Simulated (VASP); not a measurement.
Computed with PBEsol GGA with spin-orbit coupling, VASP's PBE PAW potentials (set 64) (plane waves; VASP).

The input files of a VASP run:

### INCAR
```
SYSTEM = KNbO3
PREC = Accurate
ENCUT = 400
EDIFF = 1E-6
NELM = 100
ALGO = Normal
LREAL = .FALSE.
LASPH = .TRUE.
ISMEAR = -1
SIGMA = 0.05
GGA = PS
LMAXMIX = 4
LWAVE = .FALSE.
LCHARG = .FALSE.
ISIF = 2
LSORBIT = .TRUE.
LNONCOLLINEAR = .TRUE.
MAGMOM = 0.0 0.0 0.0 0.0 0.0 0.0 0.0 0.0 0.0 0.0 0.0 0.0 0.0 0.0 0.0
GGA_COMPAT = .FALSE.
LORBIT = 11
```

**KPOINTS**
```
Automatic
0
G
7 7 7
0 0 0
```

File POSCAR:
```
KNbO3
1
    2.9294250000     1.6913050000     2.4020880000
   -2.9294250000     1.6913050000     2.4020880000
    0.0000000000    -3.3826090000     2.4020880000
K Nb O
1 1 3
Direct
  0.9867300000   0.9867300000   0.9867300000
  0.4969400000   0.4969400000   0.4969400000
  0.9688600000   0.4704700000   0.4704700000
  0.4704700000   0.9688600000   0.4704700000
  0.4704700000   0.4704700000   0.9688600000
```

POTCAR, in this order: K_sv Nb_sv O (PBE.64 set). Program: vasp_ncl.

The run wrote:

File OSZICAR:
```
       N       E                     dE             d eps       ncg     rms          rms(c)
DAV:   1     0.348250486365E+03    0.34825E+03   -0.19137E+04  8104   0.137E+03
DAV:   2    -0.193095876288E+02   -0.36756E+03   -0.35794E+03 10480   0.482E+02
DAV:   3    -0.477043725193E+02   -0.28395E+02   -0.28193E+02 12672   0.125E+02
DAV:   4    -0.492552440328E+02   -0.15509E+01   -0.15476E+01 13136   0.260E+01
DAV:   5    -0.493236123313E+02   -0.68368E-01   -0.68343E-01 13392   0.482E+00    0.180E+01
DAV:   6    -0.408958690540E+02    0.84277E+01   -0.46459E+01 10856   0.496E+01    0.868E+00
DAV:   7    -0.405470179650E+02    0.34885E+00   -0.54446E+00 12184   0.167E+01    0.427E+00
DAV:   8    -0.405174081433E+02    0.29610E-01   -0.73074E-01 13432   0.703E+00    0.168E+00
DAV:   9    -0.404906068531E+02    0.26801E-01   -0.16931E-01 11640   0.362E+00    0.781E-01
DAV:  10    -0.404897085083E+02    0.89834E-03   -0.25759E-02 11008   0.140E+00    0.170E-01
DAV:  11    -0.404896460402E+02    0.62468E-04   -0.16700E-03 12272   0.332E-01    0.754E-02
DAV:  12    -0.404896705307E+02   -0.24491E-04   -0.39785E-04 11624   0.127E-01    0.370E-02
DAV:  13    -0.404896730919E+02   -0.25611E-05   -0.99323E-05 11056   0.970E-02    0.111E-02
DAV:  14    -0.404896747185E+02   -0.16266E-05   -0.92982E-06 12040   0.229E-02    0.535E-03
DAV:  15    -0.404896748584E+02   -0.13996E-06   -0.18102E-06  8288   0.119E-02
   1 F= -.40489675E+02 E0= -.40489675E+02  d E =-.416297E-09  mag=    -0.0000    -0.0000     0.0000
```

OUTCAR:
```
------------------------ aborting loop because EDIFF is reached ----------------------------------------
  FORCE on cell =-STRESS in cart. coord.  units (eV):
  Direction    XX          YY          ZZ          XY          YZ          ZX
  --------------------------------------------------------------------------------------
  Total       -8.9356674     -8.9356712     -8.4600289      0.0000000     -0.0000012      0.0000000
  in kB     -200.4902163   -200.4903003   -189.8182797      0.0000000     -0.0000263      0.0000000
  external PRESSURE =    -196.9329321 kB  Pullay stress =       0.0000000 kB
  volume of cell :       71.41
      direct lattice vectors                 reciprocal lattice vectors
     2.929425000  1.691305000  2.402088000     0.170681960  0.098543255  0.138768147
    -2.929425000  1.691305000  2.402088000    -0.170681960  0.098543255  0.138768147
     0.000000000 -3.382609000  2.402088000     0.000000000 -0.197086510  0.138768188
 POSITION                                       TOTAL-FORCE (eV/Angst)
 -----------------------------------------------------------------------------------
      0.00000      0.00000      7.11064         0.000000      0.000000      0.021854
      0.00000      0.00000      3.58108         0.000000      0.000000      1.023185
      1.46000      0.84293      4.58751        -0.709244     -0.409482     -0.348346
     -1.46000      0.84293      4.58751         0.709244     -0.409482     -0.348346
      0.00000     -1.68586      4.58751         0.000000      0.818965     -0.348346
 -----------------------------------------------------------------------------------
    total drift:                               -0.000000      0.000005      0.003407
  FREE ENERGIE OF THE ION-ELECTRON SYSTEM (eV)
  ---------------------------------------------------
  free  energy   TOTEN  =       -40.4896748584 eV

  energy  without entropy=      -40.4896748580  energy(sigma->0) =      -40.48967486

 total charge

# of ion       s       p       d       tot
------------------------------------------
    1        1.956   5.573   0.036   7.565
    2        2.185   6.094   1.990  10.269
    3        1.585   3.431   0.000   5.016
    4        1.585   3.431   0.000   5.016
    5        1.585   3.431   0.000   5.016
--------------------------------------------------
tot          8.898  21.959   2.026  32.883

 magnetization (x)

# of ion       s       p       d       tot
------------------------------------------
    1        0.000   0.000   0.000   0.000
    2        0.000  -0.000   0.000   0.000
    3       -0.000  -0.000   0.000  -0.000
    4       -0.000  -0.000   0.000  -0.000
    5        0.000   0.000   0.000   0.000
--------------------------------------------------
tot         -0.000   0.000   0.000   0.000

 magnetization (y)

# of ion       s       p       d       tot
------------------------------------------
    1       -0.000  -0.000   0.000  -0.000
    2        0.000  -0.000   0.000   0.000
    3        0.000   0.000   0.000   0.000
    4       -0.000  -0.000   0.000  -0.000
    5        0.000   0.000   0.000   0.000
--------------------------------------------------
tot         -0.000  -0.000   0.000   0.000

 magnetization (z)

# of ion       s       p       d       tot
------------------------------------------
    1        0.000   0.000   0.000   0.000
    2        0.000   0.000   0.000   0.000
    3       -0.000   0.000   0.000  -0.000
    4        0.000   0.000   0.000   0.000
    5        0.000   0.000   0.000   0.000
--------------------------------------------------
tot         -0.000   0.000   0.000  -0.000

 Ion:    1  E_soc:     -0.0079792

 Ion:    2  E_soc:     -0.1580373

 Ion:    3  E_soc:     -0.0003204

 Ion:    4  E_soc:     -0.0003204

 Ion:    5  E_soc:     -0.0003204
```
(Selected blocks of OUTCAR.)

File OUTCAR:
```
 val. band max:        2.2003819907   @ k =  -0.4286  -0.4286  -0.4286

 cond. band min:       4.1731436309   @ k =   0.0000   0.0000   0.0000


 Fermi energy:         3.2469958659

 k-point     1 :       0.0000    0.0000    0.0000
  band No.  band energies     occupation
      1     -52.7505      1.00000
      2     -52.7505      1.00000
      3     -30.1798      1.00000
      4     -30.1798      1.00000
      5     -28.1357      1.00000
      6     -28.1357      1.00000
      7     -28.1239      1.00000
      8     -28.1239      1.00000
      9     -24.9508      1.00000
     10     -24.9508      1.00000
     11     -14.4804      1.00000
     12     -14.4804      1.00000
     13     -14.0066      1.00000
     14     -14.0066      1.00000
     15     -13.9979      1.00000
     16     -13.9979      1.00000
     17      -8.7154      1.00000
     18      -8.7154      1.00000
     19      -8.4552      1.00000
     20      -8.4552      1.00000
     21      -8.4543      1.00000
     22      -8.4543      1.00000
     23      -0.0823      1.00000
     24      -0.0823      1.00000
     25       0.0863      1.00000
     26       0.0863      1.00000
     27       0.1128      1.00000
     28       0.1128      1.00000
     29       1.0330      1.00000
     30       1.0330      1.00000
     31       1.0429      1.00000
     32       1.0429      1.00000
     33       1.1364      1.00000
     34       1.1364      1.00000
     35       1.3287      1.00000
     36       1.3287      1.00000
     37       1.3523      1.00000
     38       1.3524      1.00000
     39       1.3557      1.00000
     40       1.3557      1.00000
     41       4.1731      0.00000
     42       4.1731      0.00000
     43       4.2106      0.00000
     44       4.2106      0.00000
     45       4.4077      0.00000
     46       4.4077      0.00000
     47       7.1205      0.00000
     48       7.1219      0.00000

 k-point     2 :       0.1429    0.0000    0.0000
  band No.  band energies     occupation
...
```

At this cut-off the stress carries a Pulay error, which pulls relaxed volumes low.

The structure is a computed database's KNbO3 entry (R3m) with its cell scaled; how it stands against other phases isn't given here. The cell was not relaxed at this level: it is stretched well past equilibrium, which is the main source of the large negative pressure, and the forces and band energies belong to this stretched cell. The run is one of a series of settings (GGA_COMPAT = .FALSE., LNONCOLLINEAR = .TRUE., LSORBIT = .TRUE., MAGMOM = 0.0 0.0 0.0 0.0 0.0 0.0 0.0 0.0 0.0 0.0 0.0 0.0 0.0 0.0 0.0, program vasp_ncl against the base run), some of them coarse on purpose.
